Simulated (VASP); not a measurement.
```yaml
crystal:
  lattice:
    - [1.77946, -3.08211, 0.00000]
    - [1.77946, 3.08211, 0.00000]
    - [0.00000, 0.00000, 5.52231]
  atoms:
    - { symbol: Tm, position: [0.33333, 0.66667, 0.25000] }
    - { symbol: Tm, position: [0.66667, 0.33333, 0.75000] }
```

Computed with PBE GGA, VASP's PBE PAW potentials (set 64) (plane waves; VASP). Run with 480 eV cut-off, 12×12×6 Γ-centred mesh, first-order Methfessel-Paxton smearing of 0.10 eV, potentials Tm_3.

The 4f electrons are frozen in the core of the lanthanide potential, so the 4f levels and their magnetism are missing from this metal.

Each row applies one change to this cell, which was relaxed at other settings and keeps the small stress of the first row; at a fixed cut-off the stress holds a Pulay part, so it need not integrate to ΔE exactly. Stress is in GPa, positive when the cell is compressed.

| change | ΔE (meV/atom) | σxx | σyy | σzz | largest shear component, with its sign (GPa) | largest force (eV/Å) |
|---|---|---|---|---|---|---|
| none | 0.0 | 0.11 | 0.11 | 0.00 | 0.00 | 0.000 |
| uniaxial strain of -2.0 % along x | 4.2 | 2.13 | 0.61 | 0.46 | 0.00 | 0.022 |
| isotropic strain of -4.0 % | 70.9 | 7.01 | 7.01 | 6.73 | 0.00 | 0.000 |
| biaxial strain of -3.0 % in the yz plane | 22.0 | 1.66 | 4.07 | 3.84 | 0.00 | 0.048 |
| isotropic strain of +1.0 % | (withheld) | (withheld) | (withheld) | (withheld) | (withheld) | (withheld) |
| uniaxial strain of -0.5 % along x | 0.3 | 0.60 | 0.23 | 0.11 | 0.00 | 0.006 |
| uniaxial strain of -3.0 % along y | (withheld) | (withheld) | (withheld) | (withheld) | (withheld) | (withheld) |
| atom 1 (Tm) moved by -0.150 Å along x | 8.7 | 0.07 | 0.00 | 0.19 | -0.50 | 0.237 |

Fill in the missing entries.

- uniaxial strain of -3.0 % along y, ΔE (meV/atom): 9.2
- uniaxial strain of -3.0 % along y, σxx: 0.93
- uniaxial strain of -3.0 % along y, σyy: 3.12
- uniaxial strain of -3.0 % along y, σzz: 0.74
- uniaxial strain of -3.0 % along y, largest shear component, with its sign (GPa): 0.00
- uniaxial strain of -3.0 % along y, largest force (eV/Å): 0.033
- isotropic strain of +1.0 %, ΔE (meV/atom): 3.4
- isotropic strain of +1.0 %, σxx: -1.23
- isotropic strain of +1.0 %, σyy: -1.23
- isotropic strain of +1.0 %, σzz: -1.29
- isotropic strain of +1.0 %, largest shear component, with its sign (GPa): 0.00
- isotropic strain of +1.0 %, largest force (eV/Å): 0.000

Failed runs are left out, and for metals the shear rows, which the mesh's noise covers.

The compound is Tm in the hcp structure.
